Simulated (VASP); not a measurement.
The cell holds one CuI (zinc blende) (110) slab, with vacuum along c, ions free to move until forces fall under 0.03 eV/Å, no reconstruction beyond this cell, dipole correction on. Ionisation potential and electron affinity count from the cell's own band edges, surface states included.

Here is the system:

```yaml
crystal:
  lattice:
    - [6.07728, 0.00000, 0.00000]
    - [0.00000, 4.29729, 0.00000]
    - [0.00000, 0.00000, 27.95949]
  atoms:
    - { symbol: Cu, position: [0.92958, 0.00000, 0.66798] }
    - { symbol: Cu, position: [0.52588, 0.50000, 0.61917] }
    - { symbol: Cu, position: [0.01351, 0.00000, 0.53797] }
    - { symbol: Cu, position: [0.51351, 0.50000, 0.46203] }
    - { symbol: Cu, position: [0.02588, 0.00000, 0.38083] }
    - { symbol: Cu, position: [0.42958, 0.50000, 0.33202] }
    - { symbol: I, position: [0.26775, 0.00000, 0.61439] }
    - { symbol: I, position: [0.75175, 0.50000, 0.69788] }
    - { symbol: I, position: [0.26153, 0.00000, 0.46068] }
    - { symbol: I, position: [0.76153, 0.50000, 0.53932] }
    - { symbol: I, position: [0.25175, 0.00000, 0.30212] }
    - { symbol: I, position: [0.76775, 0.50000, 0.38561] }
```

Calculation: PBE GGA, VASP's PBE PAW potentials (set 64) (plane waves; VASP). Settings: 400 eV cut-off, 4×5×1 Γ-centred mesh, Gaussian smearing of 0.050 eV, potentials Cu I.

Slab and bulk use different k-meshes, so the surface energy is good to a few per cent at best. Unless said otherwise, spin-orbit coupling is left out, though it shifts the bands of the heavy elements here.

### Question
Predict its surface energy, ionisation potential, electron affinity, band gap (on the k-mesh).

### Answer

```yaml
surface_energy: 5 meV/Å²
ionisation_potential: 4.68 eV
electron_affinity: 3.20 eV
band gap (on the k-mesh): 1.48 eV
```

The cell is a thin slab with vacuum, built from CuI (zinc blende): (110) face.
